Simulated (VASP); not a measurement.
All values below come from PBEsol GGA, VASP's PBE PAW potentials (set 64) (plane waves; VASP 6.6.1).

The input files of a VASP run:

**POSCAR**
```
PtTe2
1
    2.0234584322    -3.5047324297    -0.0000000000
    2.0234584322     3.5047324297     0.0000000000
   -0.0000000000    -0.0000000000     5.1151905067
Te Pt
2 1
Direct
  0.3333330000   0.6666670000   0.2628340777
  0.6666670000   0.3333330000   0.7371659223
  0.0000000000   0.0000000000   0.0000000000
```

**INCAR**
```
# general
SYSTEM   =  PtTe2
PREC     =  Accurate
ENCUT    =  500
LREAL    =  F
LASPH    =  T

# electronic loop
EDIFF    =  1E-6
NELM     =  100
ALGO     =  Normal
LMAXMIX  =  6

# smearing
ISMEAR   =  1
SIGMA    =  0.1

# functional
GGA      =  PS

# ions
IBRION   =  2
NSW      =  40
ISIF     =  3
EDIFFG   =  -0.02

# output
LWAVE    =  F
LCHARG   =  F
```

KPOINTS:
```
kpoints
0
Gamma
9 9 6
0 0 0
```

POTCAR, in this order: Te Pt (PBE.64 set). Program: vasp_std.

What VASP printed:

### OSZICAR
```
       N       E                     dE             d eps       ncg     rms          rms(c)
DAV:   1     0.104568298077E+03    0.10457E+03   -0.92392E+03  1876   0.121E+03
DAV:   2    -0.116069179307E+02   -0.11618E+03   -0.11403E+03  2393   0.216E+02
DAV:   3    -0.156719707210E+02   -0.40651E+01   -0.40105E+01  2217   0.430E+01
DAV:   4    -0.157233624793E+02   -0.51392E-01   -0.51372E-01  2532   0.524E+00
DAV:   5    -0.157240281828E+02   -0.66570E-03   -0.66567E-03  2315   0.477E-01    0.138E+01
DAV:   6    -0.154211850922E+02    0.30284E+00   -0.27701E+00  1881   0.152E+01    0.914E+00
DAV:   7    -0.152987973776E+02    0.12239E+00   -0.67368E-01  1881   0.837E+00    0.391E+00
DAV:   8    -0.152706901858E+02    0.28107E-01   -0.75668E-02  2049   0.226E+00    0.107E+00
DAV:   9    -0.152679214729E+02    0.27687E-02   -0.10276E-02  2084   0.933E-01    0.527E-01
DAV:  10    -0.152678590842E+02    0.62389E-04   -0.14820E-03  2127   0.268E-01    0.892E-02
DAV:  11    -0.152678245287E+02    0.34556E-04   -0.28776E-04  2126   0.141E-01    0.386E-02
DAV:  12    -0.152678264809E+02   -0.19523E-05   -0.14165E-05  2189   0.278E-02    0.369E-02
DAV:  13    -0.152678246606E+02    0.18203E-05   -0.30794E-06  1509   0.135E-02    0.642E-03
DAV:  14    -0.152678241536E+02    0.50702E-06   -0.24896E-06  1212   0.136E-02
   1 F= -.15267824E+02 E0= -.15267962E+02  d E =-.152678E+02
       N       E                     dE             d eps       ncg     rms          rms(c)
DAV:   1    -0.152683667202E+02   -0.54206E-03   -0.17134E-02  2035   0.105E+00    0.168E-01
DAV:   2    -0.152679781864E+02    0.38853E-03   -0.27258E-03  2007   0.507E-01    0.795E-02
DAV:   3    -0.152678758930E+02    0.10229E-03   -0.31863E-04  2021   0.180E-01    0.508E-02
DAV:   4    -0.152678573970E+02    0.18496E-04   -0.55110E-05  2091   0.436E-02    0.177E-02
DAV:   5    -0.152678536809E+02    0.37160E-05   -0.13062E-05  2161   0.277E-02    0.175E-02
DAV:   6    -0.152678541848E+02   -0.50389E-06   -0.18354E-06  1056   0.117E-02
   2 F= -.15267854E+02 E0= -.15267993E+02  d E =-.300312E-04
       N       E                     dE             d eps       ncg     rms          rms(c)
DAV:   1    -0.152679741616E+02   -0.12048E-03   -0.29129E-03  2035   0.434E-01    0.677E-02
DAV:   2    -0.152679074741E+02    0.66687E-04   -0.45304E-04  2028   0.207E-01    0.321E-02
DAV:   3    -0.152678896797E+02    0.17794E-04   -0.52391E-05  2014   0.727E-02    0.224E-02
DAV:   4    -0.152678857336E+02    0.39461E-05   -0.94124E-06  2091   0.180E-02    0.736E-03
DAV:   5    -0.152678845102E+02    0.12234E-05   -0.20665E-06   979   0.115E-02    0.586E-03
DAV:   6    -0.152678843250E+02    0.18523E-06   -0.41378E-07   972   0.507E-03
   3 F= -.15267884E+02 E0= -.15268023E+02  d E =-.601714E-04
       N       E                     dE             d eps       ncg     rms          rms(c)
DAV:   1    -0.152681560725E+02   -0.27156E-03   -0.94598E-03  1881   0.722E-01    0.100E-01
DAV:   2    -0.152679922561E+02    0.16382E-03   -0.10647E-03  1923   0.316E-01    0.631E-02
DAV:   3    -0.152679572034E+02    0.35053E-04   -0.90882E-05  2105   0.969E-02    0.196E-02
DAV:   4    -0.152679468789E+02    0.10325E-04   -0.43720E-05  2126   0.404E-02    0.182E-02
DAV:   5    -0.152679465507E+02    0.32818E-06   -0.23997E-06  1696   0.130E-02
   4 F= -.15267947E+02 E0= -.15268075E+02  d E =-.622257E-04
```

**OUTCAR**
```
------------------------ aborting loop because EDIFF is reached ----------------------------------------
  FORCE on cell =-STRESS in cart. coord.  units (eV):
  Direction    XX          YY          ZZ          XY          YZ          ZX
  --------------------------------------------------------------------------------------
  Total        0.0213949      0.0213949      0.0385440     -0.0000000      0.0000000      0.0000000
  in kB        0.4726286      0.4726285      0.8514631     -0.0000000      0.0000000      0.0000000
  external PRESSURE =       0.5989067 kB  Pullay stress =       0.0000000 kB
  volume of cell :       72.53
      direct lattice vectors                 reciprocal lattice vectors
     2.021715584 -3.501713729  0.000000000     0.247314708 -0.142787229 -0.000000000
     2.021715584  3.501713729 -0.000000000     0.247314708  0.142787229  0.000000000
    -0.000000000 -0.000000000  5.122367128     0.000000000  0.000000000  0.195222243
  FREE ENERGIE OF THE ION-ELECTRON SYSTEM (eV)
  ---------------------------------------------------
  free  energy   TOTEN  =       -15.2679465507 eV

  energy  without entropy=      -15.2683323896  energy(sigma->0) =      -15.26807516

 reached required accuracy - stopping structural energy minimisation
```
(Selected blocks of OUTCAR.)

CONTCAR:
```
PtTe2
   1.00000000000000
     2.0217155839101157   -3.5017137288989741    0.0000000000000000
     2.0217155839101157    3.5017137288989741   -0.0000000000000000
    -0.0000000000000000   -0.0000000000000000    5.1223671282231420
  Te              Pt
     2     1
Direct
     0.3333330000000032    0.6666669999999968    0.2625638094429261
     0.6666669999999968    0.3333330000000032    0.7374361905570740
     0.0000000000000000    1.0000000000000000    0.0000000000000000
```

The compound is PtTe2 in the 1T layered structure. This run relaxes it. Symmetry was kept, so distortions that lower it aren't found.
